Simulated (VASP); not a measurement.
Calculation: HSE06 screened hybrid, VASP's PBE PAW potentials (set 64) (plane waves; VASP).

Input for VASP

File KPOINTS:
```
K-points
0
Gamma
 1 1 1
```

INCAR:
```
SYSTEM = Ga35N36Si
NELECT = 290.0
SIGMA = 0.05   ! width (eV)
LREAL = Auto
ISMEAR = 0
EDIFF = 1E-5   ! SCF stop (eV)
ALGO = Normal   ! blocked Davidson
GGA = PE   ! PBE
LWAVE = .FALSE.
ISIF = 0
AEXX = 0.25
LASPH = .TRUE.   ! aspherical one-centre terms
PREC = Normal
LHFCALC = .TRUE.
PRECFOCK = Fast
HFSCREEN = 0.2   ! 1/Angstrom
ISYM = 0
NELMIN = 4
LCHARG = .FALSE.
NELM = 50   ! most electronic steps
ENCUT = 400
LMAXMIX = 4
```

File POSCAR:
```
Ga35N36Si
1
    4.8683178927    -8.4321738171     0.0000000000
    4.8683178927     8.4321738171     0.0000000000
    0.0000000000     0.0000000000    10.5562839806
Ga N Si
35 36 1
Direct
  0.2221238487   0.1110086703   0.2494797449
  0.1116074281   0.2230188032   0.9998505224
  0.2217389641   0.1104097878   0.7508614387
  0.1125537640   0.2216876773   0.5007239341
  0.2248226069   0.4457512028   0.2506006939
  0.1115869132   0.5551940050   0.9997942725
  0.2216445238   0.4438808585   0.7473627286
  0.1124158978   0.5570464494   0.5010541643
  0.2220949512   0.7776177697   0.2495842139
  0.1109750651   0.8887175218   0.9999284333
  0.2217519354   0.7776423946   0.7508457667
  0.1108183975   0.8885401631   0.5002576940
  0.5561158423   0.1113332790   0.2498601867
  0.4446261414   0.2229975458   0.9998885657
  0.5555545508   0.1108834888   0.7506723191
  0.4421938223   0.2215492424   0.5007857270
  0.5539480246   0.4456535931   0.2505838520
  0.4442988581   0.5554321709   0.9988142221
  0.5551775006   0.4437553977   0.7473947760
  0.5542168028   0.7750281054   0.2506251881
  0.4447046047   0.8881854762   0.0000002296
  0.5553203911   0.7776577095   0.7474486131
  0.4422115009   0.8863604181   0.5008020078
  0.8884877436   0.1113092241   0.2498116164
  0.7777335855   0.2221873777   0.9996569846
  0.8885566417   0.1109705587   0.7506590983
  0.7776053057   0.2219655563   0.5009048834
  0.8884712864   0.4439290623   0.2498446439
  0.7766873209   0.5551225419   0.0000074263
  0.8884158473   0.4439543477   0.7506588066
  0.7772611205   0.5571133892   0.5008375174
  0.8888280352   0.7777401768   0.2496182319
  0.7767277795   0.8882528994   0.9997968589
  0.8887774512   0.7775155928   0.7509120311
  0.7773713409   0.8865322356   0.5010382020
  0.2218664674   0.1106007846   0.4378037239
  0.1117877754   0.2238626450   0.1897539068
  0.2222776695   0.1113120169   0.9390125096
  0.1109448881   0.2218296196   0.6881080262
  0.2424204803   0.4544123127   0.4444515487
  0.1117093164   0.5545764793   0.1896337790
  0.2233526818   0.4449458817   0.9353391955
  0.1108560050   0.5553616860   0.6883268666
  0.2218698033   0.7773560112   0.4379540590
  0.1110267935   0.8887802868   0.1883546824
  0.2223758336   0.7775603750   0.9390243362
  0.1106741754   0.8884181924   0.6885927709
  0.5550676750   0.1104643674   0.4386021600
  0.4452955739   0.2237801289   0.1897047819
  0.5549818875   0.1107552089   0.9388892369
  0.4439816724   0.2217416890   0.6881660697
  0.5446924627   0.4542191877   0.4444729756
  0.4443311155   0.5554279725   0.1863800071
  0.5547179653   0.4448816817   0.9352969718
  0.4439897859   0.5550790505   0.6695773760
  0.5448852279   0.7565582336   0.4443728600
  0.4453308924   0.8880174920   0.1897824335
  0.5547978550   0.7764192623   0.9353668217
  0.4440316268   0.8884093939   0.6881715491
  0.8886107945   0.1104815758   0.4385808316
  0.7777445025   0.2222423263   0.1881314357
  0.8890930446   0.1108135124   0.9388439534
  0.7775186106   0.2219621191   0.6889572280
  0.8885356155   0.4443906346   0.4386045040
  0.7758687688   0.5546233652   0.1897554350
  0.8889640344   0.4449018822   0.9388965944
  0.7773795165   0.5553725233   0.6882160260
  0.8885885233   0.7774492494   0.4379631799
  0.7759768156   0.8879973168   0.1896836233
  0.8883490440   0.7774435962   0.9391190061
  0.7773783414   0.8884054447   0.6883348882
  0.4439309647   0.5550128014   0.4997630512
```

POTCAR, in this order: Ga N Si (PBE.64 set). Program: vasp_gam. Read from the step before: WAVECAR.

The resulting files:

OUTCAR:
```
 ion  position               nearest neighbor table
   1  0.222  0.111  0.249-  45 1.98  37 1.98  49 1.98  36 1.99  10 3.23  14 3.23   2 3.23  16 3.24
                             4 3.24  12 3.24  17 3.24  32 3.25   9 3.25   5 3.25  24 3.25  13 3.25
   2  0.112  0.223  1.000-  38 1.98  62 1.98  42 1.99  37 2.00   3 3.23  26 3.23   6 3.23   1 3.23
                            18 3.24  24 3.24  14 3.24   5 3.25  25 3.25   7 3.25  10 3.25  33 3.26
   3  0.222  0.110  0.751-  47 1.98  38 1.99  39 1.99  51 1.99  10 3.23  16 3.23   4 3.23   2 3.23
                            14 3.23  11 3.24  12 3.24  34 3.24  19 3.25  26 3.25   7 3.25  15 3.25
   4  0.113  0.222  0.501-  36 1.97  39 1.98  60 2.00  40 2.05   7 3.21  16 3.21   3 3.23  12 3.24
                            72 3.24   1 3.24  26 3.24   5 3.25  24 3.25  27 3.26  35 3.26   8 3.27
   5  0.225  0.446  0.251-  53 1.97  37 1.98  41 1.98  40 2.05  17 3.21  20 3.21  72 3.21  18 3.24
                             9 3.24   2 3.25   6 3.25   1 3.25   4 3.25   8 3.25  24 3.27  28 3.27
   6  0.112  0.555  1.000-  46 1.98  66 1.98  42 1.99  41 2.00  11 3.23  30 3.23   2 3.23   9 3.24
                            18 3.24  28 3.24  21 3.24   5 3.25  25 3.25  10 3.25   7 3.25  29 3.26
   7  0.222  0.444  0.747-  39 1.97  43 1.98  42 1.98  55 2.05   8 3.21   4 3.21  72 3.22  26 3.24
                            30 3.25   3 3.25  19 3.25  22 3.25  11 3.25  18 3.25   2 3.25   6 3.25
   8  0.112  0.557  0.501-  44 1.97  43 1.98  64 2.00  40 2.05   7 3.21  23 3.21  11 3.23  12 3.24
                            72 3.24   9 3.24  30 3.24   5 3.25  28 3.26  27 3.26  31 3.26   4 3.27
   9  0.222  0.778  0.250-  45 1.98  41 1.98  57 1.99  44 1.99  10 3.23  21 3.23   6 3.24  23 3.24
                             8 3.24  12 3.24   5 3.24  32 3.25   1 3.25  20 3.25  28 3.25  13 3.25
  10  0.111  0.889  1.000-  46 1.98  70 1.98  38 1.98  45 1.99   3 3.23  11 3.23  34 3.23   1 3.23
                            32 3.23   9 3.23   6 3.25  29 3.25  14 3.25   2 3.25  21 3.25  33 3.25
  11  0.222  0.778  0.751-  47 1.98  46 1.99  43 1.99  59 1.99   8 3.23  10 3.23  23 3.23   6 3.23
                            21 3.23  12 3.24   3 3.24  34 3.24  30 3.25  15 3.25  22 3.25   7 3.25
  12  0.111  0.889  0.500-  36 1.99  68 1.99  44 1.99  47 1.99  16 3.23   4 3.24   8 3.24  35 3.24
                            23 3.24  31 3.24  11 3.24   3 3.24  32 3.24  34 3.24   9 3.24   1 3.24
...
```

### OSZICAR
```
       N       E                     dE             d eps       ncg     rms          rms(c)
DAV:   1    -0.526755811038E+03   -0.52676E+03   -0.22261E+01   364   0.123E+01    0.961E+00
DAV:   2    -0.526911100327E+03   -0.15529E+00   -0.68748E-01   432   0.141E+00    0.668E+00
DAV:   3    -0.526862855953E+03    0.48244E-01   -0.17360E-02   424   0.347E-01    0.389E+00
DAV:   4    -0.526842726604E+03    0.20129E-01   -0.15019E-02   416   0.225E-01    0.220E+00
DAV:   5    -0.526836773059E+03    0.59535E-02   -0.39510E-03   424   0.116E-01    0.122E+00
DAV:   6    -0.526834604607E+03    0.21685E-02   -0.85552E-04   416   0.674E-02    0.681E-01
DAV:   7    -0.526833874027E+03    0.73058E-03   -0.34494E-04   416   0.455E-02    0.378E-01
DAV:   8    -0.526833638202E+03    0.23583E-03   -0.10082E-04   416   0.249E-02    0.210E-01
DAV:   9    -0.526833563805E+03    0.74397E-04   -0.36447E-05   320   0.145E-02    0.116E-01
DAV:  10    -0.526833543404E+03    0.20401E-04   -0.14512E-05   210   0.912E-03    0.637E-02
DAV:  11    -0.526833539321E+03    0.40830E-05   -0.57330E-06   224   0.458E-03
   1 F= -.52683354E+03 E0= -.52683354E+03  d E =-.149520E-12
```

### OUTCAR
```
------------------------ aborting loop because EDIFF is reached ----------------------------------------
  volume of cell :      866.68
      direct lattice vectors                 reciprocal lattice vectors
     4.868317893 -8.432173817  0.000000000     0.102704879 -0.059296690  0.000000000
     4.868317893  8.432173817  0.000000000     0.102704879  0.059296690  0.000000000
     0.000000000  0.000000000 10.556283981     0.000000000  0.000000000  0.094730305
  FREE ENERGIE OF THE ION-ELECTRON SYSTEM (eV)
  ---------------------------------------------------
  free  energy   TOTEN  =      -526.8335393214 eV

  energy  without entropy=     -526.8335393214  energy(sigma->0) =     -526.83353932

  exchange ACFDT corr.  =         0.00000000  see jH, gK, PRB 81, 115126
```
(Selected blocks of OUTCAR.)

The cell is charged, with a uniform compensating background. The supercell is sampled at Γ alone, which is coarse: total energies, pressure and levels can be off, energies of defects by several tenths of an eV.

The cell is a supercell with a defect, built from GaN (wurtzite): Si_Ga, charge -1. The cell's shape comes from a PBE relaxation. The run is not spin-polarised, so no state with unpaired spins was tried.
